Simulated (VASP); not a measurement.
Given:

```xyz
3
Lattice="0.0000 3.1345 3.1345 3.1345 0.0000 3.1345 3.1345 3.1345 0.0000" Properties=species:S:1:pos:R:3 pbc="T T T"
Mg     1.5672     1.5672     1.5672
Mg     4.7017     4.7017     4.7017
Si     3.1345     3.1345     6.2690
```

All values below come from PBE GGA with D3 dispersion (Becke-Johnson damping), VASP's PBE PAW potentials (set 64) (plane waves; VASP). Numerical set-up: 520 eV cut-off, 6×6×6 Γ-centred mesh, Gaussian smearing of 0.050 eV, potentials Mg Si.

Q: Give the energy at these volumes per atom, relative to the lowest: 19.30, 19.92, 20.53, 21.15, 21.77 Å³.

A: 15.2, 3.6, 0.0, 3.3, 12.6 meV/atom. A third-order Birch-Murnaghan fit gives B0 = 59.8 GPa and B0′ = 4.0.

The compound is Mg2Si in the antifluorite structure. It was relaxed first.
